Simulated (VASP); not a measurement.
OSZICAR of a VASP run on SrCl2 (fluorite):

OSZICAR:
```
       N       E                     dE             d eps       ncg     rms          rms(c)
DAV:   1     0.130404987501E+03    0.13040E+03   -0.10083E+04   768   0.109E+03
DAV:   2    -0.551721499534E+01   -0.13592E+03   -0.13149E+03  1048   0.230E+02
DAV:   3    -0.128776326942E+02   -0.73604E+01   -0.73549E+01  1120   0.574E+01
DAV:   4    -0.130379159544E+02   -0.16028E+00   -0.16026E+00  1272   0.727E+00
DAV:   5    -0.130404968027E+02   -0.25808E-02   -0.25808E-02  1136   0.704E-01    0.134E+01
DAV:   6    -0.127405139667E+02    0.29998E+00   -0.78898E-01  1024   0.511E+00    0.867E+00
DAV:   7    -0.127505608382E+02   -0.10047E-01   -0.46532E-01  1200   0.422E+00    0.204E+00
DAV:   8    -0.127546039572E+02   -0.40431E-02   -0.65659E-02   968   0.150E+00    0.331E-01
DAV:   9    -0.127560228955E+02   -0.14189E-02   -0.24822E-03  1104   0.311E-01    0.124E-01
DAV:  10    -0.127573880073E+02   -0.13651E-02   -0.11315E-03   840   0.220E-01    0.302E-02
DAV:  11    -0.127574754940E+02   -0.87487E-04   -0.11336E-04  1224   0.595E-02    0.383E-02
DAV:  12    -0.127574877090E+02   -0.12215E-04   -0.15116E-05   888   0.226E-02    0.130E-02
DAV:  13    -0.127574910369E+02   -0.33279E-05   -0.73976E-06  1088   0.150E-02    0.292E-03
DAV:  14    -0.127574910645E+02   -0.27619E-07   -0.22251E-07   704   0.353E-03
   1 F= -.12757491E+02 E0= -.12757491E+02  d E =-.127575E+02
       N       E                     dE             d eps       ncg     rms          rms(c)
DAV:   1    -0.127635562590E+02   -0.60652E-02   -0.84280E-01   768   0.649E+00    0.511E-01
DAV:   2    -0.127659831155E+02   -0.24269E-02   -0.32439E-02  1096   0.140E+00    0.276E-01
DAV:   3    -0.127658924383E+02    0.90677E-04   -0.11432E-03  1248   0.183E-01    0.160E-01
DAV:   4    -0.127658729591E+02    0.19479E-04   -0.23299E-04  1104   0.939E-02    0.383E-02
DAV:   5    -0.127658752460E+02   -0.22868E-05   -0.20801E-05  1344   0.324E-02    0.138E-02
DAV:   6    -0.127658750083E+02    0.23770E-06   -0.10932E-06   912   0.672E-03
   2 F= -.12765875E+02 E0= -.12765875E+02  d E =-.838394E-02
       N       E                     dE             d eps       ncg     rms          rms(c)
DAV:   1    -0.127582492053E+02    0.76260E-02   -0.75951E+00   768   0.194E+01    0.151E+00
DAV:   2    -0.127804452229E+02   -0.22196E-01   -0.29458E-01  1096   0.421E+00    0.799E-01
DAV:   3    -0.127796291785E+02    0.81604E-03   -0.10020E-02  1248   0.553E-01    0.466E-01
DAV:   4    -0.127794469259E+02    0.18225E-03   -0.20946E-03  1096   0.281E-01    0.115E-01
DAV:   5    -0.127794690532E+02   -0.22127E-04   -0.19113E-04  1352   0.970E-02    0.412E-02
DAV:   6    -0.127794666120E+02    0.24413E-05   -0.98726E-06  1104   0.202E-02    0.267E-02
DAV:   7    -0.127794669447E+02   -0.33273E-06   -0.49234E-06  1080   0.137E-02
   3 F= -.12779467E+02 E0= -.12779467E+02  d E =-.219759E-01
       N       E                     dE             d eps       ncg     rms          rms(c)
DAV:   1    -0.127782631664E+02    0.12034E-02   -0.74158E-01   768   0.607E+00    0.463E-01
DAV:   2    -0.127803899935E+02   -0.21268E-02   -0.28400E-02  1104   0.131E+00    0.246E-01
DAV:   3    -0.127803126189E+02    0.77375E-04   -0.99252E-04  1216   0.171E-01    0.144E-01
DAV:   4    -0.127802955742E+02    0.17045E-04   -0.20079E-04  1104   0.866E-02    0.358E-02
DAV:   5    -0.127802978834E+02   -0.23091E-05   -0.18119E-05  1288   0.299E-02    0.130E-02
DAV:   6    -0.127802976248E+02    0.25860E-06   -0.85296E-07   904   0.614E-03
   4 F= -.12780298E+02 E0= -.12780298E+02  d E =-.228066E-01
       N       E                     dE             d eps       ncg     rms          rms(c)
DAV:   1    -0.127802694164E+02    0.28467E-04   -0.82561E-03   768   0.641E-01    0.489E-02
DAV:   2    -0.127802935504E+02   -0.24134E-04   -0.31896E-04  1104   0.139E-01    0.258E-02
DAV:   3    -0.127802927091E+02    0.84132E-06   -0.11136E-05  1192   0.181E-02    0.152E-02
DAV:   4    -0.127802925292E+02    0.17987E-06   -0.21806E-06   912   0.936E-03
   5 F= -.12780293E+02 E0= -.12780293E+02  d E =-.228015E-01
       N       E                     dE             d eps       ncg     rms          rms(c)
DAV:   1    -0.127803379918E+02   -0.45283E-04   -0.31673E-02   768   0.977E-01    0.782E-02
DAV:   2    -0.127804427794E+02   -0.10479E-03   -0.11371E-03  1000   0.231E-01    0.390E-02
DAV:   3    -0.127804375272E+02    0.52523E-05   -0.18702E-05  1112   0.278E-02    0.266E-02
DAV:   4    -0.127804347336E+02    0.27935E-05   -0.21559E-05  1072   0.258E-02    0.938E-03
DAV:   5    -0.127804349037E+02   -0.17009E-06   -0.20369E-06   936   0.896E-03
   6 F= -.12780435E+02 E0= -.12780435E+02  d E =-.142374E-03
       N       E                     dE             d eps       ncg     rms          rms(c)
DAV:   1    -0.127802718733E+02    0.16286E-03   -0.82240E-02   768   0.157E+00    0.124E-01
DAV:   2    -0.127805454021E+02   -0.27353E-03   -0.29783E-03  1016   0.373E-01    0.637E-02
DAV:   3    -0.127805320338E+02    0.13368E-04   -0.47315E-05  1160   0.440E-02    0.441E-02
DAV:   4    -0.127805249680E+02    0.70658E-05   -0.52126E-05  1088   0.401E-02    0.156E-02
DAV:   5    -0.127805253792E+02   -0.41120E-06   -0.48115E-06  1016   0.139E-02
   7 F= -.12780525E+02 E0= -.12780525E+02  d E =-.232850E-03
```

### Question
Which electronic solver shows in the log?

### Answer
It is blocked Davidson (ALGO = Normal, or the opening steps of other solvers). The INCAR had ALGO = Normal.

### Question
Can the final energy be trusted as converged?

### Answer
The calculation finished and met its thresholds. It stopped with EDIFF = 1E-6, NELM = 100, NSW = 40 and EDIFFG = -0.01 after 7 ionic steps (PBE GGA, plane waves, VASP's PBE PAW potentials (set 64)).

The compound is SrCl2 in the fluorite structure. In the starting cell atoms are displaced from their ideal sites. This run relaxes the ions in a fixed cell. Symmetry was kept, so distortions that lower it aren't found.
